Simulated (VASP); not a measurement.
# NdN (Fm-3m) in VASP: notebook, part 2 of 2

VASP 6.6.1.

## 6. Single point, LDA+U, collinear spin, ferromagnetic start

INCAR reads:

```
SYSTEM = NdN
PREC = Accurate
ENCUT = 600
EDIFF = 1E-6
ISMEAR = 0
SIGMA = 0.05
LREAL = .FALSE.
LASPH = .TRUE.
NELM = 200
ALGO = Normal
ISIF = 2
LWAVE = .FALSE.
LCHARG = .FALSE.
ISPIN = 2
MAGMOM = 1.5 0
LORBIT = 11
NUPDOWN = 1.5
LMAXMIX = 6
LDAU = .TRUE.
LDAUTYPE = 1
LDAUL = 3 -1
LDAUU = 3 0
LDAUJ = 0.5 0
LDAUPRINT = 1
GGA = CA
NBANDS = 20
GGA_COMPAT = .FALSE.
```

KPOINTS reads:

```
Automatic mesh
0
G
  6 6 6
  0 0 0
```

POSCAR reads:

```
NdN
1.0
    0.0000000000      2.5660021500      2.5660021500
    2.5660021500      0.0000000000      2.5660021500
    2.5660021500      2.5660021500      0.0000000000
Nd N
1 1
Direct
    0.5000000000      0.5000000000      0.5000000000
    0.0000000000      0.0000000000      0.0000000000
```

Potentials or basis: VASP PAW PBE potentials, release 64 (Nd, N).

Started as:

```console
cat potpaw_PBE.64/Nd/POTCAR potpaw_PBE.64/N/POTCAR > POTCAR
mpirun -np 1 vasp_std > vasp.out
```

OUTCAR:

```text
SYSTEM = NdN
   PREC = Accurate
   ENCUT = 600
   EDIFF = 1E-6
   ISMEAR = 0
   LREAL = .FALSE.
   LASPH = .TRUE.
   NELM = 200
   ISIF = 2
   ISPIN = 2
   LORBIT = 11
   NUPDOWN = 1.5
   GGA = CA

 ion  position               nearest neighbor table
   1  0.500  0.500  0.500-   2 2.57   2 2.57   2 2.57   2 2.57   2 2.57   2 2.57
   2  0.000  0.000  0.000-   1 2.57   1 2.57   1 2.57   1 2.57   1 2.57   1 2.57

  LATTYP: Found a face centered cubic cell.
 ALAT       =     5.1320043000

  Lattice vectors:

 A1 = (   0.0000000000,   2.5660021500,   2.5660021500)
 A2 = (   2.5660021500,   0.0000000000,   2.5660021500)
 A3 = (   2.5660021500,   2.5660021500,   0.0000000000)

Analysis of symmetry for initial positions (statically):
=====================================================================
 Subroutine PRICEL returns:
 Original cell was already a primitive cell.

 Routine SETGRP: Setting up the symmetry group for a
 face centered cubic supercell.

 Subroutine GETGRP returns: Found 48 space group operations
 (whereof 48 operations were pure point group operations)
 out of a pool of 48 trial point group operations.

The static configuration has the point symmetry O_h .

Analysis of symmetry for dynamics (positions and initial velocities):
=====================================================================
 Subroutine PRICEL returns:
 Original cell was already a primitive cell.

 Routine SETGRP: Setting up the symmetry group for a
 face centered cubic supercell.

 Subroutine GETGRP returns: Found 48 space group operations
 (whereof 48 operations were pure point group operations)
 out of a pool of 48 trial point group operations.

The dynamic configuration has the point symmetry O_h .

Analysis of structural, dynamic, and magnetic symmetry:
=====================================================================
 Subroutine PRICEL returns:
 Original cell was already a primitive cell.

 Routine SETGRP: Setting up the symmetry group for a
 face centered cubic supercell.

 Subroutine GETGRP returns: Found 48 space group operations
 (whereof 48 operations were pure point group operations)
[... 164 lines left out ...]
  o =  0.0077  v =  0.0000  0.0000  0.0000  0.0000  0.0000  0.0000  0.0000  0.6124 -0.0000 -0.7906  0.0000 -0.0001  0.0001 -0.0001      0.0000  0.0000  0.0000  0.0000  0.0000  0.0000  0.0000  0.0000  0.0000  0.0000  0.0000  0.0000  0.0000  0.0000
  o =  0.0077  v =  0.0000  0.0000  0.0000  0.0000  0.0000  0.0000  0.0000  0.0000 -0.0000 -0.0000 -0.0000  0.0107 -0.9999  0.0083      0.0000  0.0000  0.0000  0.0000  0.0000  0.0000  0.0000  0.0000  0.0000  0.0000  0.0000  0.0000  0.0000  0.0000
  o =  0.0244  v =  0.0007 -0.0000  0.0006 -0.0529  0.6115 -0.0000 -0.7895  0.0000  0.0000  0.0000  0.0000  0.0000  0.0000  0.0000      0.0000  0.0000  0.0000  0.0000  0.0000  0.0000  0.0000  0.0000  0.0000  0.0000  0.0000  0.0000  0.0000  0.0000
  o =  0.0244  v =  0.0011  0.0000  0.0008  0.9986  0.0324 -0.0000 -0.0418  0.0000  0.0000  0.0000  0.0000  0.0000  0.0000  0.0000      0.0000  0.0000  0.0000  0.0000  0.0000  0.0000  0.0000  0.0000  0.0000  0.0000  0.0000  0.0000  0.0000  0.0000
  o =  0.0244  v = -0.7906  0.0000 -0.6124  0.0013  0.0006  0.0000 -0.0008  0.0000  0.0000  0.0000  0.0000  0.0000  0.0000  0.0000      0.0000  0.0000  0.0000  0.0000  0.0000  0.0000  0.0000  0.0000  0.0000  0.0000  0.0000  0.0000  0.0000  0.0000
  o =  0.0558  v =  0.0000  0.0000  0.0000  0.0000  0.0000  0.0000  0.0000 -0.0000  0.0000 -0.0000  1.0000 -0.0009 -0.0000  0.0012      0.0000  0.0000  0.0000  0.0000  0.0000  0.0000  0.0000  0.0000  0.0000  0.0000  0.0000  0.0000  0.0000  0.0000
  o =  0.0558  v =  0.0000  0.0000  0.0000  0.0000  0.0000  0.0000  0.0000  0.7906  0.0000  0.6124  0.0000 -0.0000 -0.0000  0.0000      0.0000  0.0000  0.0000  0.0000  0.0000  0.0000  0.0000  0.0000  0.0000  0.0000  0.0000  0.0000  0.0000  0.0000
  o =  0.0558  v =  0.0000  0.0000  0.0000  0.0000  0.0000  0.0000  0.0000  0.0000 -0.0000  0.0000  0.0015  0.6124 -0.0000 -0.7906      0.0000  0.0000  0.0000  0.0000  0.0000  0.0000  0.0000  0.0000  0.0000  0.0000  0.0000  0.0000  0.0000  0.0000
  o =  0.2942  v =  0.0000  0.0000  0.0000  0.0000  0.0000  0.0000  0.0000  0.0000 -1.0000  0.0000  0.0000  0.0000  0.0000 -0.0000      0.0000  0.0000  0.0000  0.0000  0.0000  0.0000  0.0000  0.0000  0.0000  0.0000  0.0000  0.0000  0.0000  0.0000
  o =  0.8307  v =  0.6124  0.0000 -0.7906 -0.0000  0.0000  0.0000 -0.0000  0.0000  0.0000  0.0000  0.0000  0.0000  0.0000  0.0000      0.0000  0.0000  0.0000  0.0000  0.0000  0.0000  0.0000  0.0000  0.0000  0.0000  0.0000  0.0000  0.0000  0.0000
  o =  0.8307  v =  0.0000  0.0000  0.0000  0.0000 -0.7904 -0.0202 -0.6122  0.0000  0.0000  0.0000  0.0000  0.0000  0.0000  0.0000      0.0000  0.0000  0.0000  0.0000  0.0000  0.0000  0.0000  0.0000  0.0000  0.0000  0.0000  0.0000  0.0000  0.0000
  o =  0.8307  v = -0.0000  0.0000  0.0000 -0.0000  0.0159 -0.9998  0.0123  0.0000  0.0000  0.0000  0.0000  0.0000  0.0000  0.0000      0.0000  0.0000  0.0000  0.0000  0.0000  0.0000  0.0000  0.0000  0.0000  0.0000  0.0000  0.0000  0.0000  0.0000

 number of electron      19.0000003 magnetization       1.5000003

 Free energy of the ion-electron system (eV)
  ---------------------------------------------------
  ext. energy  EPLUGINS =         0.00000000
  ---------------------------------------------------
  free energy    TOTEN  =       -17.05855359 eV

  energy without entropy =      -17.04920857  energy(sigma->0) =      -17.05388108

 E-fermi :   6.5080     XC(G=0): -11.6268

 val. band max:        6.5075024849   @ k =   0.5000   0.1667   0.0000
 cond. band min:       4.1152488647   @ k =   0.5000   0.3333   0.0000
 fundamental gap:     -2.3922536202
 Fermi energy:         4.1065302320

 spin component 1

 k-point     1 :       0.0000    0.0000    0.0000
  band No.  band energies     occupation
      1     -31.3202      1.00000
      2     -11.9215      1.00000
      3     -11.9215      1.00000
      4     -11.9215      1.00000
      5      -7.3629      1.00000
      6       3.9424      1.00000
[... 344 lines left out ...]
      6       2.7060      1.00000
[... 12 lines left out ...]
     19      12.9713      0.00000
     20      13.4457      0.00000
 Fermi energy:         6.5080457905

 spin component 2

 k-point     1 :       0.0000    0.0000    0.0000
  band No.  band energies     occupation
      1     -30.5154      1.00000
      2     -11.3262      1.00000
      3     -11.3262      1.00000
      4     -11.3262      1.00000
      5      -7.7456      1.00000
      6       3.8028      1.00000
[... 357 lines left out ...]
     19      13.2318      0.00000
     20      13.6243      0.00000

------------------------ aborting loop because EDIFF is reached ----------------------------------------

  FORCE on cell =-STRESS in cart. coord.  units (eV):
  Direction    XX          YY          ZZ          XY          YZ          ZX
  --------------------------------------------------------------------------------------
  -------------------------------------------------------------------------------------
  Total       -2.7517223     -2.7517223     -2.7517223      0.0000000      0.0000000      0.0000000
  in kB     -130.4710477   -130.4710477   -130.4710477      0.0000000      0.0000000      0.0000000
  external PRESSURE =    -130.4710477 kB  Pullay stress =       0.0000000 kB

 VOLUME and BASIS-vectors are now :
 -----------------------------------------------------------------------------
  energy-cutoff  :      600.00
  volume of cell :       33.79
      direct lattice vectors                 reciprocal lattice vectors
     0.000000000  2.566002150  2.566002150    -0.194855643  0.194855643  0.194855643
     2.566002150  0.000000000  2.566002150     0.194855643 -0.194855643  0.194855643
     2.566002150  2.566002150  0.000000000     0.194855643  0.194855643 -0.194855643

 POSITION                                       TOTAL-FORCE (eV/Angst)
 -----------------------------------------------------------------------------------
      2.56600      2.56600      2.56600        -0.000000      0.000000     -0.000000
      0.00000      0.00000      0.00000         0.000000     -0.000000      0.000000
 -----------------------------------------------------------------------------------
    total drift:                               -0.000000     -0.000000      0.000000

  FREE ENERGIE OF THE ION-ELECTRON SYSTEM (eV)
  ---------------------------------------------------
  free  energy   TOTEN  =       -17.0585535926 eV

  energy  without entropy=      -17.0492085692  energy(sigma->0) =      -17.05388108

 total charge

# of ion       s       p       d       f       tot
--------------------------------------------------
    1        1.970   5.347   0.589   3.046  10.953
    2        1.246   2.298   0.000   0.000   3.544
--------------------------------------------------
tot          3.216   7.646   0.589   3.046  14.497

 magnetization (x)

# of ion       s       p       d       f       tot
--------------------------------------------------
    1       -0.004  -0.086  -0.083   2.081   1.908
    2       -0.007  -0.236   0.000   0.000  -0.243
--------------------------------------------------
tot         -0.011  -0.321  -0.083   2.081   1.665
```

Run time: 66 s. Hardware: 1 thread of AMD EPYC 7R13 (Zen 3), shared host; peak memory 0.15 GiB.

What came out:

```
Free energy                                           : -17.0586 eV
Pressure                                              : -13.0 GPa
Net moment                                            : 1.50 μB per cell
Site moments                                          : Nd +1.91; N -0.24 μB
Valence electrons inside the program's atomic spheres : Nd 10.95; N 3.54
```

Eigenvalues of the final occupation matrices:
```csv
site,spin,trace,eigenvalues
site 1 f,1,2.57,0.00 0.02 0.02 0.02 0.83 0.83 0.83
site 1 f,2,0.48,0.01 0.01 0.01 0.06 0.06 0.06 0.29
```

Caveat: the magnetic or orbital state may not be the lowest; the cell stands under tension; the PAW data sets were made with another functional, which shifts forces and pressure a little; spin-orbit coupling is left out, which moves the levels of the heavy elements; the total moment is fixed, so each spin has its own Fermi level and the state may be an excited one. The state reached can hang on the start; a lower one may exist.

## 7. The runs side by side

```tsv
spin	fixed moment (μB)	gap on the mesh (eV)	pressure (GPa)	moment (μB)
collinear	-	none	-7.4	3.00
collinear, ferromagnetic start	-	none	-7.6	3.00
collinear	2.7	-	-9.1	2.70
collinear, ferrimagnetic start	2.25	-	-10.9	2.25
collinear, ferromagnetic start	1.5	-	-13.0	1.50
```

Alike in all rows: task single point; level LDA+U; potentials or basis VASP PAW PBE potentials, release 64 (Nd, N); Nd f U = 3.0 eV, J = 0.5 eV; cell as given; k mesh 6 × 6 × 6; cutoff (eV) 600; smearing gaussian 0.05 eV.

Caveats: the magnetic or orbital state may not be the lowest; the cell stands under tension; the PAW data sets were made with another functional, which shifts forces and pressure a little; spin-orbit coupling is left out, which moves the levels of the heavy elements; the total moment is fixed, so each spin has its own Fermi level and the state may be an excited one (at least some runs).

Total energies depend on the potentials used, so only differences within one code and one set of settings carry meaning.

The gap in the log of VASP goes by the Fermi energy; the results here count the filled bands.